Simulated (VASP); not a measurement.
# Lu2Al (Fm-3m) in VASP: notebook

One crystal, Lu2Al, is run at these levels: PBE, PBE+dDsC; tasks: relaxation of cell and atoms, relaxation of the atoms.

Program: VASP 6.6.1. These are calculated values, not measurements. Logs are shortened: lines on timing, memory, paths and dates and some standing lists are left out, and cuts for length are marked.

### 1 The crystal as given

The structure is cubic, space group Fm-3m (No. 225). The conventional cell has a = 6.994 Å, b = 6.994 Å, c = 6.994 Å, α = 90.00°, β = 90.00°, γ = 90.00°. Lu (site symmetry -43m) is surrounded by 4 Al at 3.03 Å. Around Al (site symmetry m-3m) lie 8 Lu at 3.03 Å.

The cell was built by a generator and needn't be a form met in nature.

### 2 Relaxation of cell and atoms, PBE

File INCAR:

```
PREC = Accurate ; ENCUT = 600
EDIFF = 1E-6 ; ISMEAR = 1
SIGMA = 0.1 ; LREAL = False
LASPH = True ; NELM = 60
ALGO = Normal ; ISIF = 3
LWAVE = False ; LCHARG = False
GGA = PE ; IBRION = 2
NSW = 60 ; EDIFFG = -0.01
```

File KPOINTS:

```
regular mesh
0
Gamma
  7 7 7
```

File POSCAR:

```
Lu2Al
1.0
    0.0000000000      3.4972100000      3.4972100000
    3.4972100000      0.0000000000      3.4972100000
    3.4972100000      3.4972100000      0.0000000000
Lu Al
2 1
Direct
    0.2500000000      0.2500000000      0.2500000000
    0.7500000000      0.7500000000      0.7500000000
    0.0000000000      0.0000000000      0.0000000000
```

Potentials or basis: VASP PAW PBE potentials, release 64 (Lu, Al).

Launch:

```bash
$ cat potpaw_PBE.64/Lu/POTCAR potpaw_PBE.64/Al/POTCAR > POTCAR
$ mpirun -np 1 vasp_std > vasp.out
```

OUTCAR:

```text
PREC = Accurate
   ENCUT = 600
   EDIFF = 1E-6
   ISMEAR = 1
   LREAL = False
   LASPH = True
   NELM = 60
   ISIF = 3
   GGA = PE
   IBRION = 2
   NSW = 60
   EDIFFG = -0.01

 ion  position               nearest neighbor table
   1  0.250  0.250  0.250-   3 3.03   3 3.03   3 3.03   3 3.03   2 3.50   2 3.50   2 3.50   2 3.50
                             2 3.50   2 3.50
   2  0.750  0.750  0.750-   3 3.03   3 3.03   3 3.03   3 3.03   1 3.50   1 3.50   1 3.50   1 3.50
                             1 3.50   1 3.50
   3  0.000  0.000  0.000-   1 3.03   2 3.03   2 3.03   2 3.03   2 3.03   1 3.03   1 3.03   1 3.03

  LATTYP: Found a face centered cubic cell.
 ALAT       =     6.9944200000

  Lattice vectors:

 A1 = (   0.0000000000,   3.4972100000,   3.4972100000)
 A2 = (   3.4972100000,   0.0000000000,   3.4972100000)
 A3 = (   3.4972100000,   3.4972100000,   0.0000000000)

Analysis of symmetry for initial positions (statically):
=====================================================================
 Subroutine PRICEL returns:
 Original cell was already a primitive cell.

 Routine SETGRP: Setting up the symmetry group for a
 face centered cubic supercell.

 Subroutine GETGRP returns: Found 48 space group operations
 (whereof 48 operations were pure point group operations)
 out of a pool of 48 trial point group operations.

The static configuration has the point symmetry O_h .

Analysis of symmetry for dynamics (positions and initial velocities):
=====================================================================
 Subroutine PRICEL returns:
 Original cell was already a primitive cell.

 Routine SETGRP: Setting up the symmetry group for a
 face centered cubic supercell.

 Subroutine GETGRP returns: Found 48 space group operations
 (whereof 48 operations were pure point group operations)
 out of a pool of 48 trial point group operations.

The dynamic configuration has the point symmetry O_h .

 Subroutine INISYM returns: Found 48 space group operations
 (whereof 48 operations are pure point group operations),
 and found     1 'primitive' translations

----------------------------------------------------------------------------------------

                                     Primitive cell

  volume of cell :      85.5451

  direct lattice vectors                    reciprocal lattice vectors
     0.000000000  3.497210000  3.497210000    -0.142971111  0.142971111  0.142971111
     3.497210000  0.000000000  3.497210000     0.142971111 -0.142971111  0.142971111
     3.497210000  3.497210000  0.000000000     0.142971111  0.142971111 -0.142971111

  length of vectors
     4.945801812  4.945801812  4.945801812     0.247633229  0.247633229  0.247633229

  position of ions in fractional coordinates (direct lattice)
     0.250000000  0.250000000  0.250000000
     0.750000000  0.750000000  0.750000000
     0.000000000  0.000000000  0.000000000

  ion indices of the primitive-cell ions
   primitive index   ion index
                 1           1
                 2           2
                 3           3

----------------------------------------------------------------------------------------

 KPOINTS: regular mesh

Automatic generation of k-mesh.
 Grid dimensions read from file:
 generate k-points for:    7    7    7

 Generating k-lattice:

  Cartesian coordinates                     Fractional coordinates (reciprocal lattice)
    -0.020424444  0.020424444  0.020424444     0.142857143  0.000000000  0.000000000
     0.020424444 -0.020424444  0.020424444     0.000000000  0.142857143  0.000000000
     0.020424444  0.020424444 -0.020424444     0.000000000  0.000000000  0.142857143

  Length of vectors
     0.035376176  0.035376176  0.035376176

  Shift w.r.t. Gamma in fractional coordinates (k-lattice)
     0.000000000  0.000000000  0.000000000

 Subroutine IBZKPT returns following result:
 ===========================================

 Found     20 irreducible k-points:

 Following reciprocal coordinates:
            Coordinates               Weight
  0.000000  0.000000  0.000000      1.000000
  0.142857  0.000000  0.000000      8.000000
  0.285714  0.000000  0.000000      8.000000
  0.428571  0.000000  0.000000      8.000000
  0.142857  0.142857  0.000000      6.000000
  0.285714  0.142857  0.000000     24.000000
[... 12 lines left out ...]
 -0.428571  0.428571  0.142857     24.000000
 -0.285714  0.428571  0.142857     24.000000
   k-points           NKPTS =     20   k-points in BZ     NKDIM =     20   number of bands    NBANDS=     31
   number of dos      NEDOS =    301   number of ions     NIONS =      3
   total plane-waves  NPLWV =  64000
   dimension x,y,z NGX =    40 NGY =   40 NGZ =   40
   dimension x,y,z NGXF=    80 NGYF=   80 NGZF=   80
   ions per type =               2   1
   NGX,Y,Z   is equivalent  to a cutoff of  13.45, 13.45, 13.45 a.u.
   NGXF,Y,Z  is equivalent  to a cutoff of  26.89, 26.89, 26.89 a.u.
 SYSTEM =  unknown system
   PREC   = accura    normal or accurate (medium, high low for compatibility)
   ISTART =      0    job   : 0-new  1-cont  2-samecut
   ICHARG =      2    charge: 1-file 2-atom 10-const
   ISPIN  =      1    spin polarized calculation?
   LNONCOLLINEAR =      F non collinear calculations
   LSORBIT =      F    spin-orbit coupling
   LASPH  =      T    aspherical Exc in radial PAW
   ENCUT  =  600.0 eV  44.10 Ry    6.64 a.u.   9.88  9.88  9.88*2*pi/ulx,y,z
   NELM   =     60;   NELMIN=  2; NELMDL= -5     # of ELM steps
   EDIFF  = 0.1E-05   stopping-criterion for ELM
   LREAL  =      F    real-space projection
   EDIFFG = -.1E-01   stopping-criterion for IOM
   NSW    =     60    number of steps for IOM
   IBRION =      2    ionic relax: 0-MD 1-quasi-New 2-CG
   NFREE  =      1    steps in history (QN), initial steepest desc. (CG)
   ISIF   =      3    stress and relaxation
   ISYM   =      2    0-nonsym 1-usesym 2-fastsym
   POTIM  = 0.5000    time-step for ionic-motion
   TEBEG  =    0.0;   TEEND  =   0.0 temperature during run
   PSTRESS=    0.0 pullay stress
   NELECT =      53.0000    total number of electrons
   NUPDOWN=      -1.0000    fix difference up-down
   EMIN   =  10.00;   EMAX   =-10.00  energy-range for DOS
   EFERMI =   0.00;   METHOD = LEGACY
   ISMEAR =     1;   SIGMA  =   0.10  broadening in eV -4-tet -1-fermi 0-gaus
   EFERMI_NEDOS =   21; number of points for ismear=-14 and -15
   IALGO  =     38    algorithm
   IMIX   =      4    mixing-type and parameters
     AMIX     =   0.40;   BMIX     =  1.00
     AMIX_MAG =   1.60;   BMIX_MAG =  1.00
  volume/ion in A,a.u.               =      28.52       192.43
  Fermi-wavevector in a.u.,A,eV,Ry     =   1.395624  2.637347 26.500968  1.947766
  Thomas-Fermi vector in A             =   2.519058
   LORBIT       =      0    0 simple, 1 ext, 2 COOP (PROOUT), +10 PAW based schemes
   GGA     = PE    functional components
   LHFCALC =     F    Hartree Fock is set to
   AEXX    =    0.0000 exact exchange contribution
   IVDW    =     0    specifies the selected vdW correction
   LEPSILON=     F    determine dielectric tensor
   LRPA    =     F    only Hartree local field effects (RPA)
 conjugate gradient relaxation of ions
 non-spin polarized calculation
 Methfessel and Paxton  Order N= 1 SIGMA  =   0.10
  energy-cutoff  :      600.00
  volume of cell :       85.55
 maximum number of plane-waves:      2872
   NGX = 19   NGY = 19   NGZ = 19

--------------------------------------- Ionic step        1  -------------------------------------------

 number of electron      53.0000002 magnetization

 Free energy of the ion-electron system (eV)
  ---------------------------------------------------
  ext. energy  EPLUGINS =         0.00000000
  ---------------------------------------------------
  free energy    TOTEN  =       -12.78077131 eV

  energy without entropy =      -12.77286101  energy(sigma->0) =      -12.77813454

------------------------ aborting loop because EDIFF is reached ----------------------------------------

  FORCE on cell =-STRESS in cart. coord.  units (eV):
  Direction    XX          YY          ZZ          XY          YZ          ZX
  --------------------------------------------------------------------------------------
  -------------------------------------------------------------------------------------
  Total        0.1605897      0.1605897      0.1605897     -0.0000000     -0.0000000      0.0000000
  in kB        3.0076903      3.0076903      3.0076903     -0.0000000     -0.0000000      0.0000000
  external PRESSURE =       3.0076903 kB  Pullay stress =       0.0000000 kB

 VOLUME and BASIS-vectors are now :
 -----------------------------------------------------------------------------
  energy-cutoff  :      600.00
  volume of cell :       85.55
      direct lattice vectors                 reciprocal lattice vectors
     0.000000000  3.497210000  3.497210000    -0.142971111  0.142971111  0.142971111
     3.497210000  0.000000000  3.497210000     0.142971111 -0.142971111  0.142971111
     3.497210000  3.497210000  0.000000000     0.142971111  0.142971111 -0.142971111
[... 38 lines left out ...]
 POSITION                                       TOTAL-FORCE (eV/Angst)
 -----------------------------------------------------------------------------------
      1.75312      1.75312      1.75312         0.000000      0.000000      0.000000
      5.25936      5.25936      5.25936        -0.000000     -0.000000     -0.000000
      7.01248      7.01248      7.01248        -0.000000      0.000000      0.000000
 -----------------------------------------------------------------------------------
    total drift:                               -0.000000     -0.000000      0.000000

  FREE ENERGIE OF THE ION-ELECTRON SYSTEM (eV)
  ---------------------------------------------------
  free  energy   TOTEN  =       -12.7807732221 eV

  energy  without entropy=      -12.7728730542  energy(sigma->0) =      -12.77813983

--------------------------------------- Ionic step        3  -------------------------------------------

 number of electron      53.0000000 magnetization

 Free energy of the ion-electron system (eV)
  ---------------------------------------------------
  ext. energy  EPLUGINS =         0.00000000
  ---------------------------------------------------
  free energy    TOTEN  =       -12.78097669 eV

  energy without entropy =      -12.77306643  energy(sigma->0) =      -12.77833994

 E-fermi :   2.4569     XC(G=0):  -9.8428

 val. band max:        2.4540576351   @ k =  -0.2857   0.4286   0.1429
 cond. band min:       2.4569595907   @ k =   0.1429   0.1429   0.0000
 fundamental gap:      0.0029019555
 Fermi energy:         2.4569306616

 k-point     1 :       0.0000    0.0000    0.0000
  band No.  band energies     occupation
      1     -54.0987      2.00000
      2     -54.0748      2.00000
      3     -24.8202      2.00000
      4     -24.8202      2.00000
      5     -24.8202      2.00000
      6     -24.6441      2.00000
[... 691 lines left out ...]
 POSITION                                       TOTAL-FORCE (eV/Angst)
 -----------------------------------------------------------------------------------
      1.75066      1.75066      1.75066         0.000000      0.000000     -0.000000
      5.25197      5.25197      5.25197         0.000000     -0.000000      0.000000
      0.00000      0.00000      0.00000        -0.000000      0.000000     -0.000000
 -----------------------------------------------------------------------------------
    total drift:                                0.000000     -0.000000      0.000000

  FREE ENERGIE OF THE ION-ELECTRON SYSTEM (eV)
  ---------------------------------------------------
  free  energy   TOTEN  =       -12.7809766931 eV

  energy  without entropy=      -12.7730664269  energy(sigma->0) =      -12.77833994

 reached required accuracy - stopping structural energy minimisation
```

Run time: 3.8 min. Hardware: 1 thread of Intel Xeon Platinum 8488C (Sapphire Rapids), shared host; peak memory 0.28 GiB.

Results:

```yaml
Free_energy: -12.7810 eV
Relaxed_volume: 28.62 Å³/atom
Relaxed_cell: a = 4.952 Å, b = 4.952 Å, c = 4.952 Å, α = 60.00°, β = 60.00°, γ = 60.00°
Space_group_after_relaxing_to_0.05_Å: Fm-3m (No. 225)
Energy_gained_by_relaxing: 0.1 meV/atom
Ionic_steps: 3
Pressure_after_relaxing: 0.0 GPa
Band_gap_on_the_k_mesh: none (metal or under the smearing width)
```

The path:
| step | energy change (eV) | largest force (eV/Å) | pressure (GPa) | volume (Å³) |
| --- | --- | --- | --- | --- |
| 1 | 0.0000 | 0.0000 | 0.30 | 85.55 |
| 2 | 0.0000 | 0.0000 | -0.20 | 86.21 |
| 3 | -0.0002 | 0.0000 | -0.01 | 85.85 |

Final structure:
```
CELL_PARAMETERS angstrom
0.00000 3.50131 3.50131
3.50131 0.00000 3.50131
3.50131 3.50131 0.00000
ATOMIC_POSITIONS crystal
Lu 0.25000 0.25000 0.25000
Lu 0.75000 0.75000 0.75000
Al 0.00000 0.00000 0.00000
```

### 3 Relaxation of the atoms, PBE+dDsC (cell strained at random at fixed volume)

File INCAR:

```
PREC = Accurate
ENCUT = 520
EDIFF = 1E-7
ISMEAR = 1
SIGMA = 0.2
LREAL = False
LASPH = True
NELM = 80
ALGO = Normal
ISIF = 2
LWAVE = False
LCHARG = False
GGA = PE
IVDW = 4
IBRION = 2
NSW = 40
EDIFFG = -0.01
```

File KPOINTS:

```
Automatic mesh
0
Gamma
  7 7 7
```

File POSCAR:

```
Lu2Al
1.0
    0.0432770000      3.5843130000      3.5245620000
    3.4801970000      0.0560830000      3.5117560000
    3.4764250000      3.5677340000      0.0598560000
Lu Al
2 1
Direct
    0.2500000000      0.2500000000      0.2500000000
    0.7500000000      0.7500000000      0.7500000000
    0.0000000000      0.0000000000      0.0000000000
```

Potentials or basis: VASP PAW PBE potentials, release 64 (Lu_3, Al), 4f in core.

Launch:

```bash
$ cat potpaw_PBE.64/Lu_3/POTCAR potpaw_PBE.64/Al/POTCAR > POTCAR
$ mpirun -np 1 vasp_std > vasp.out
```

Run time: 9.7 min. Hardware: 1 thread of Intel Xeon Platinum 8488C (Sapphire Rapids), shared host; peak memory 0.41 GiB.

The run converged. Its results:

- Free energy: -13.3784 eV
- Energy gained by relaxing: 0.3 meV/atom
- Ionic steps: 3
- Pressure after relaxing: -1.2 GPa
- Largest force after relaxing: 0.007 eV/Å
- Band gap on the k mesh: none (metal or under the smearing width)
- Hirshfeld charges: Lu +0.17; Al -0.34 e
- Dispersion energy per atom: -0.235 eV

Forces in eV/Å, atoms in the order of the input:
```
Lu   0.005 -0.005  0.000
Lu  -0.005  0.005  0.000
Al   0.000  0.000  0.000
```

Stress tensor (GPa, compression positive):
```
-0.68 -0.22 -0.23
-0.22 -1.91 -0.45
-0.23 -0.45 -1.10
```

Step by step:
```
step  energy change (eV)  largest force (eV/Å)  pressure (GPa)
   1              0.0000                0.0866           -1.21
   2             -0.0004                0.0576           -1.22
   3             -0.0008                0.0068           -1.23
```

Final structure:
```
CELL_PARAMETERS angstrom
0.04328 3.58431 3.52456
3.48020 0.05608 3.51176
3.47642 3.56773 0.05986
ATOMIC_POSITIONS crystal
Lu 0.24986 0.24889 0.24834
Lu 0.75014 0.75111 0.75166
Al 0.00000 0.00000 0.00000
```

Levels at points of the mesh, in eV from the Fermi level:
```
           k point  band 8  band 9  band 10  band 11  band 12  band 13
(0.00, 0.00, 0.00)   -1.45   -1.33    -1.28    -0.11    -0.10     2.61
```

Caveat: pairwise dispersion overbinds metals, which lowers pressure and volume. Spin-orbit coupling is left out, which matters for the levels of Lu.

### 4 The reference run

An earlier run on the cell as given: functional PBE; potentials or basis VASP PAW PBE potentials, release 64 (Lu, Al); cutoff 520 eV; k mesh 7 × 7 × 7; occupations fermi-dirac, width 0.05 eV; no spin polarisation.

- Pressure: 0.1 GPa
- Band gap on the k mesh: none (metal or under the smearing width)

### 5 The runs side by side

```csv
task,level,potentials or basis,cell,cutoff (eV),smearing,gap on the mesh (eV),pressure (GPa)
relaxation of cell and atoms,PBE,"VASP PAW PBE potentials, release 64 (Lu, Al)",relaxed,600,methfessel-paxton 0.1 eV,none,0.0
relaxation of the atoms,PBE+dDsC,"VASP PAW PBE potentials, release 64 (Lu_3, Al), 4f in core",atoms relaxed from: cell strained at random at fixed volume,520,methfessel-paxton 0.2 eV,none,-1.2
single point,PBE,"VASP PAW PBE potentials, release 64 (Lu, Al)",as given,520,fermi-dirac 0.05 eV,none,0.1
```

Alike in all rows: no spin polarisation; k mesh 7 × 7 × 7.

Caveats: pairwise dispersion overbinds metals, which lowers pressure and volume (some runs).

Absolute energies hang on the potentials; compare differences alone.
